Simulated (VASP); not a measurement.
Calculation: PBEsol GGA, VASP's PBE PAW potentials (set 64) (plane waves; VASP 6.6.1).

Gaps are without spin-orbit coupling.

```
Item                                                   Result
---------------------------------------------  --------------
volume per atom                                20.12 Å^3/atom
band gap (over mesh and band path)                    0.72 eV
smallest direct gap (over mesh and band path)         3.04 eV
```

### Question
Which relaxed crystal gives these values?
(A) AgCl, Fm-3m (225)
(B) WS2, R3m (160)
(C) AlGaP2, P-4m2 (115)
(D) Cs2O, R-3m (166)

### Answer
A, AgCl, Fm-3m (225)
